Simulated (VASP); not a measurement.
Consider the following.

```xyz
2
Lattice="0.0000 2.7103 2.7103 2.7103 0.0000 2.7103 2.7103 2.7103 0.0000" Properties=species:S:1:pos:R:3 pbc="T T T"
K      0.0000     0.0000     0.0000
F      2.7103     2.5103     2.7103
```

Calculation: PBE GGA, VASP's PBE PAW potentials (set 64) (plane waves; VASP). Settings: 600 eV cut-off, 8×8×8 Γ-centred mesh, Gaussian smearing of 0.050 eV, potentials K_sv F.

**Question.** Give the force on each atom (eV/Å).

**Answer.** 
```
atom     Fx      Fy     Fz
----  -----  ------  -----
K1    0.000  -0.319  0.000
F2    0.000   0.319  0.000
```

**Question.** Give the stress tensor in GPa (positive for a compressed cell).

**Answer.** 
```
-0.10   0.00   0.00
 0.00   1.70   0.00
 0.00   0.00  -0.10
```
The pressure is its mean diagonal, 0.50 GPa.

The compound is KF in the rock salt structure. This cell was strained or had an atom moved on purpose.
